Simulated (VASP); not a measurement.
Crystal: GaF.

```
Ga F
1.0
     0.00000    2.57696    2.57696
     2.57696    0.00000    2.57696
     2.57696    2.57696    0.00000
Ga F
1 1
Direct
  0.25000 0.25000 0.25000
  0.00000 0.00000 0.00000
```

The cell was built by a generator and needn't be a form met in nature.

* Program: VASP 6.6.1
* Task: relaxation of cell and atoms
* Functional: rev-vdW-DF2
* Potentials or basis: VASP PAW PBE potentials, release 64 (Ga_d, F)
* Cutoff: 600 eV
* k mesh: 9 × 9 × 9
* Occupations: fermi-dirac, width 0.05 eV
* Spin: no spin polarisation

At the start: pressure 13.2 GPa; volume 17.11 Å³/atom.

Problem. Where does the relaxation end?

Solution. Over 14 steps the energy falls by 170.8 meV/atom and the volume is 22.18 Å³/atom (+29.6 %); space group F-43m (No. 216, to 0.05 Å).

Step by step:
```
step  energy change (eV)  largest force (eV/Å)  pressure (GPa)  volume (Å³)
   1              0.0000                0.0000           13.16        34.23
   2             -0.3223                0.0000            2.32        41.67
   3             -0.3339                0.0000           -1.29        46.41
   4             -0.3416                0.0000           -0.13        44.56
   5             -0.3415                0.0000            0.14        44.33
   6             -0.3415                0.0000            0.12        44.34
   7             -0.3415                0.0000            0.07        44.34
   8             -0.3415                0.0000            0.09        44.34
   9             -0.3415                0.0000            0.11        44.34
  10             -0.3415                0.0000            0.10        44.34
  11             -0.3415                0.0000            0.11        44.34
  12             -0.3415                0.0000            0.11        44.35
  13             -0.3415                0.0000            0.08        44.35
  14             -0.3415                0.0000            0.05        44.36
```

Final structure:
```
Ga F
1.0
     0.00000    2.80961    2.80961
     2.80961    0.00000    2.80961
     2.80961    2.80961    0.00000
Ga F
1 1
Direct
  0.25000 0.25000 0.25000
  0.00000 0.00000 0.00000
```

Caveat: the volume moved by over 15 % at a fixed basis, so the end points are rough; the PAW data sets were made with another functional, which shifts forces and pressure a little.

Run time: the rev-vdW-DF2 cell relaxation behind this (2 atoms in its input) took 9.1 min of wall time on one MPI rank of Intel Xeon Platinum 8259CL (Skylake/Cascade Lake). Command: `mpirun -np 1 vasp_std > vasp.out`. The host was shared, so the time is rough.
